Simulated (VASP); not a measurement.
Computed with modified Becke-Johnson potential (mBJ), VASP's PBE PAW potentials (set 64) (plane waves; VASP).

VASP ran on this input.

INCAR:
```
! general
SYSTEM =GaIn7P8
PREC   =Accurate
ENCUT  =400   ! plane-wave cut-off (eV)
LREAL  =Auto   ! projection in real space or not
LASPH  =.TRUE.   ! aspherical one-centre terms

! electronic loop
EDIFF  =1E-6
NELM   =200   ! most electronic steps
ALGO   =Normal   ! blocked Davidson
LMAXMIX=4   ! l cut-off of mixed one-centre charges
LMIXTAU=.TRUE.

! smearing
ISMEAR =0
SIGMA  =0.05   ! width (eV)

! functional
METAGGA=MBJ

! ions
ISIF   =0

! output
LWAVE  =.FALSE.
LCHARG =.FALSE.
```

File KPOINTS:
```
Automatic mesh
0
gamma
  4 4 4
```

POSCAR:
```
GaIn7P8
1
    0.0000000000     5.8973608719     5.8973608719
    5.8973608719     0.0000000000     5.8973608719
    5.8973608719     5.8973608719     0.0000000000
In P Ga
7 8 1
Direct
  0.9998086399   0.0001913601   0.9998086399
  0.9998086399   0.0001913601   0.5001913601
  1.0000000000   0.5000000000   1.0000000000
  0.9998086399   0.4998086399   0.5001913601
  0.5001913601   0.0001913601   0.9998086399
  0.5001913601   0.4998086399   0.9998086399
  0.5001913601   0.4998086399   0.5001913601
  0.1249267683   0.1252196951   0.1249267683
  0.1408109543   0.1197296819   0.6197296819
  0.1249267683   0.6249267683   0.1249267683
  0.1249267683   0.6249267683   0.6252196951
  0.6197296819   0.1197296819   0.1408109543
  0.6197296819   0.1197296819   0.6197296819
  0.6252196951   0.6249267683   0.1249267683
  0.6197296819   0.6408109543   0.6197296819
  0.5000000000   1.0000000000   0.5000000000
```

POTCAR, in this order: In_d P Ga_d (PBE.64 set). Program: vasp_std. Read from the step before: WAVECAR.

Output of the run:

### OUTCAR
```
 ion  position               nearest neighbor table
   1  1.000  0.000  1.000-   8 2.56  10 2.56   9 2.59  12 2.59
   2  1.000  0.000  0.500-   8 2.56  11 2.56   9 2.59  13 2.59
   3  0.000  0.500  0.000-   8 2.55  10 2.55  11 2.55  14 2.55
   4  1.000  0.500  0.500-  10 2.56  11 2.56   9 2.59  15 2.59
   5  0.500  0.000  1.000-   8 2.56  14 2.56  12 2.59  13 2.59
   6  0.500  0.500  1.000-  10 2.56  14 2.56  12 2.59  15 2.59
   7  0.500  0.500  0.500-  11 2.56  14 2.56  15 2.59  13 2.59
   8  0.125  0.125  0.125-   3 2.55   2 2.56   1 2.56   5 2.56
   9  0.141  0.120  0.620-  16 2.45   2 2.59   4 2.59   1 2.59
  10  0.125  0.625  0.125-   3 2.55   1 2.56   4 2.56   6 2.56
  11  0.125  0.625  0.625-   3 2.55   2 2.56   4 2.56   7 2.56
  12  0.620  0.120  0.141-  16 2.45   5 2.59   6 2.59   1 2.59
  13  0.620  0.120  0.620-  16 2.45   5 2.59   7 2.59   2 2.59
  14  0.625  0.625  0.125-   3 2.55   5 2.56   6 2.56   7 2.56
  15  0.620  0.641  0.620-  16 2.45   7 2.59   4 2.59   6 2.59
  16  0.500  0.000  0.500-  13 2.45  12 2.45   9 2.45  15 2.45
  LATTYP: Found a face centered cubic cell.
 ALAT       =    11.7947217438
 Subroutine PRICEL returns:
 Original cell was already a primitive cell.
 Subroutine GETGRP returns: Found 24 space group operations
The static configuration has the point symmetry C_2v.
 The point group associated with its full space group is T_d .
The dynamic configuration has the point symmetry C_2v.
...
```

**OSZICAR**
```
       N       E                     dE             d eps       ncg     rms          rms(c)
DAV:   1     0.228621901733E+04    0.22862E+04   -0.68335E+00  1940   0.165E+01    0.439E+00
DAV:   2     0.228446967848E+04   -0.17493E+01   -0.14194E+01  1376   0.165E+01    0.923E+00
DAV:   3     0.228511471520E+04    0.64504E+00   -0.64538E-01  1610   0.337E+00    0.841E+00
DAV:   4     0.228501393543E+04   -0.10078E+00   -0.35237E-02  2092   0.559E-01    0.885E+00
DAV:   5     0.228501234119E+04   -0.15942E-02   -0.13446E-03  2116   0.105E-01    0.883E+00
DAV:   6     0.228374894591E+04   -0.12634E+01   -0.13768E-01  1514   0.146E+00    0.101E+01
DAV:   7     0.228899396423E+04    0.52450E+01   -0.62890E-01  1690   0.516E+00    0.536E+00
DAV:   8     0.228994338006E+04    0.94942E+00   -0.61113E-01  1592   0.179E+00    0.569E+00
DAV:   9     0.229049423139E+04    0.55085E+00   -0.91444E-02  1552   0.807E-01    0.594E+00
DAV:  10     0.229113132622E+04    0.63709E+00   -0.18219E-02  1676   0.510E-01    0.661E+00
DAV:  11     0.229147283039E+04    0.34150E+00   -0.68250E-03  1548   0.276E-01    0.737E+00
DAV:  12     0.229178425032E+04    0.31142E+00   -0.63524E-03  1852   0.379E-01    0.924E+00
DAV:  13     0.229179381541E+04    0.95651E-02   -0.23193E-03  1532   0.237E-01    0.947E+00
DAV:  14     0.229180663826E+04    0.12823E-01   -0.34624E-04  2486   0.574E-02    0.983E+00
DAV:  15     0.229172554873E+04   -0.81090E-01   -0.42253E-04  1552   0.148E-01    0.906E+00
DAV:  16     0.229172160948E+04   -0.39393E-02   -0.13707E-04  2020   0.475E-02    0.862E+00
DAV:  17     0.229170790768E+04   -0.13702E-01   -0.61174E-05  1886   0.399E-02    0.829E+00
DAV:  18     0.229171860312E+04    0.10695E-01   -0.34321E-04  1668   0.103E-01    0.740E+00
DAV:  19     0.229178395483E+04    0.65352E-01   -0.32457E-03  1596   0.333E-01    0.456E+00
DAV:  20     0.229185086995E+04    0.66915E-01   -0.48331E-03  1770   0.394E-01    0.156E+00
DAV:  21     0.229195452722E+04    0.10366E+00   -0.21270E-03  1568   0.176E-01    0.790E-01
DAV:  22     0.229201476161E+04    0.60234E-01   -0.87434E-04  1668   0.138E-01    0.699E-01
DAV:  23     0.229201634853E+04    0.15869E-02   -0.35579E-04  1696   0.574E-02    0.628E-01
DAV:  24     0.229202722626E+04    0.10878E-01   -0.13148E-04  1618   0.298E-02    0.656E-01
DAV:  25     0.229200633697E+04   -0.20889E-01   -0.35323E-05  1374   0.203E-02    0.611E-01
DAV:  26     0.229194758435E+04   -0.58753E-01   -0.20257E-04  1610   0.467E-02    0.361E-01
DAV:  27     0.229191176276E+04   -0.35822E-01   -0.14309E-04  1480   0.399E-02    0.271E-01
DAV:  28     0.229189223452E+04   -0.19528E-01   -0.37829E-05  1316   0.211E-02    0.187E-01
DAV:  29     0.229186099350E+04   -0.31241E-01   -0.29677E-05  1436   0.252E-02    0.902E-02
DAV:  30     0.229185942460E+04   -0.15689E-02   -0.25803E-05  1472   0.230E-02    0.538E-02
DAV:  31     0.229185911059E+04   -0.31401E-03   -0.57536E-06  1246   0.104E-02    0.325E-02
DAV:  32     0.229185949590E+04    0.38531E-03   -0.12978E-06   822   0.521E-03    0.189E-02
DAV:  33     0.229185852421E+04   -0.97169E-03   -0.37769E-07   796   0.282E-03    0.879E-03
DAV:  34     0.229185857046E+04    0.46246E-04   -0.20281E-07   784   0.251E-03    0.464E-03
DAV:  35     0.229185786148E+04   -0.70898E-03   -0.86743E-08   778   0.142E-03    0.255E-03
DAV:  36     0.229185756083E+04   -0.30064E-03   -0.63665E-08   778   0.144E-03    0.113E-03
DAV:  37     0.229185724650E+04   -0.31433E-03   -0.38448E-08   778   0.941E-04    0.479E-04
DAV:  38     0.229185726336E+04    0.16859E-04   -0.20585E-08   778   0.815E-04    0.603E-04
DAV:  39     0.229185734525E+04    0.81895E-04   -0.10872E-08   778   0.497E-04    0.113E-03
DAV:  40     0.229185727786E+04   -0.67392E-04   -0.86188E-09   778   0.585E-04    0.849E-04
DAV:  41     0.229185715400E+04   -0.12386E-03   -0.55242E-09   778   0.368E-04    0.526E-04
DAV:  42     0.229185713039E+04   -0.23604E-04   -0.59325E-09   778   0.314E-04    0.610E-04
DAV:  43     0.229185711352E+04   -0.16871E-04   -0.29001E-09   778   0.256E-04    0.669E-04
DAV:  44     0.229185709296E+04   -0.20565E-04   -0.20457E-09   778   0.205E-04    0.700E-04
DAV:  45     0.229185706455E+04   -0.28404E-04   -0.15155E-09   778   0.190E-04    0.834E-04
DAV:  46     0.229185699313E+04   -0.71417E-04   -0.12594E-09   778   0.205E-04    0.495E-04
DAV:  47     0.229185695325E+04   -0.39885E-04   -0.98458E-10   778   0.150E-04    0.285E-04
DAV:  48     0.229185691968E+04   -0.33566E-04   -0.70010E-10   778   0.122E-04    0.254E-04
DAV:  49     0.229185691321E+04   -0.64765E-05   -0.58262E-10   766   0.129E-04    0.255E-04
DAV:  50     0.229185687504E+04   -0.38167E-04   -0.63020E-10   760   0.102E-04    0.433E-05
DAV:  51     0.229185686409E+04   -0.10949E-04   -0.37364E-10   760   0.932E-05    0.237E-05
DAV:  52     0.229185686318E+04   -0.90990E-06   -0.25503E-10   760   0.712E-05
   1 F= 0.22918569E+04 E0= 0.22918569E+04  d E =-.479022E-11
```

OUTCAR:
```
------------------------ aborting loop because EDIFF is reached ----------------------------------------
  volume of cell :      410.21
      direct lattice vectors                 reciprocal lattice vectors
     0.000000000  5.897360872  5.897360872    -0.084783687  0.084783687  0.084783687
     5.897360872  0.000000000  5.897360872     0.084783687 -0.084783687  0.084783687
     5.897360872  5.897360872  0.000000000     0.084783687  0.084783687 -0.084783687
 POSITION                                       TOTAL-FORCE (eV/Angst)
 -----------------------------------------------------------------------------------
      5.89736     11.79246      5.89736         0.000000      0.259931      0.000000
      2.95094      8.84604      5.89736        -0.259931      0.000000      0.000000
      2.94868      0.00000      2.94868        -0.000000     -0.000000     -0.000000
      5.89736      8.84604      8.84378         0.000000      0.000000      0.259931
      5.89736      8.84604      2.95094         0.000000      0.000000     -0.259931
      8.84378      8.84604      5.89736         0.259931      0.000000      0.000000
      5.89736      5.89962      5.89736         0.000000     -0.259931      0.000000
      1.47520      1.47348      1.47520        -0.011020      0.011020     -0.011020
      4.36086      4.48518      1.53650         0.029472     -0.029472     -0.029472
      4.42216      1.47348      4.42216         0.011020      0.011020      0.011020
      7.37256      4.42388      4.42216        -0.011020     -0.011020      0.011020
      1.53650      4.48518      4.36086        -0.029472     -0.029472      0.029472
      4.36086      7.30954      4.36086         0.029472      0.029472      0.029472
      4.42216      4.42388      7.37256         0.011020     -0.011020     -0.011020
      7.43386      7.30954      7.43386        -0.029472      0.029472     -0.029472
      2.94868      5.89736      2.94868        -0.000000     -0.000000     -0.000000
 -----------------------------------------------------------------------------------
    total drift:                                0.001093      0.001093      0.001092
  FREE ENERGIE OF THE ION-ELECTRON SYSTEM (eV)
  ---------------------------------------------------
  free  energy   TOTEN  =      2291.8568631813 eV

  energy  without entropy=     2291.8568631813  energy(sigma->0) =     2291.85686318

     CMBJ =    1.0000

     CMBJA=   -0.0120

     CMBJB=    1.0230

     CMBJE=    0.5000

    CMBJ =    1.2193
```
(Selected blocks of OUTCAR.)

**OUTCAR**
```
 val. band max:        4.5829902086   @ k =   0.0000   0.0000   0.0000

 cond. band min:       5.9954284460   @ k =   0.0000   0.0000   0.0000


 Fermi energy:         4.8031955177

 k-point     1 :       0.0000    0.0000    0.0000
  band No.  band energies     occupation
      1     -10.1775      2.00000
      2     -10.1774      2.00000
      3     -10.1770      2.00000
      4     -10.0604      2.00000
      5     -10.0603      2.00000
      6      -9.9744      2.00000
      7      -9.9744      2.00000
      8      -9.9743      2.00000
      9      -9.9317      2.00000
     10      -9.8822      2.00000
     11      -9.8822      2.00000
     12      -9.8821      2.00000
     13      -9.8259      2.00000
     14      -9.8259      2.00000
     15      -9.8256      2.00000
     16      -9.8094      2.00000
     17      -9.8094      2.00000
     18      -9.8094      2.00000
     19      -9.7950      2.00000
     20      -9.7950      2.00000
     21      -9.7541      2.00000
     22      -9.7540      2.00000
     23      -9.7540      2.00000
     24      -9.7514      2.00000
     25      -9.7513      2.00000
     26      -9.7512      2.00000
     27      -9.7247      2.00000
     28      -9.6902      2.00000
     29      -9.6902      2.00000
     30      -9.6788      2.00000
     31      -9.6788      2.00000
     32      -9.6788      2.00000
     33      -9.6749      2.00000
     34      -9.6748      2.00000
     35      -9.6571      2.00000
     36      -9.6570      2.00000
     37      -9.6570      2.00000
     38      -9.6355      2.00000
     39      -9.6168      2.00000
     40      -9.6168      2.00000
     41      -6.5516      2.00000
     42      -5.0455      2.00000
     43      -4.9862      2.00000
     44      -4.9862      2.00000
     45      -4.9861      2.00000
     46      -4.3879      2.00000
     47      -4.3879      2.00000
     48      -4.3879      2.00000
     49      -1.1362      2.00000
     50      -0.6144      2.00000
     51      -0.6144      2.00000
...
```

mBJ is a potential without an energy functional, so only the levels count. Unless said otherwise, spin-orbit coupling is left out, though it shifts the bands of the heavy elements here.

The cell's shape comes from a PBE relaxation.
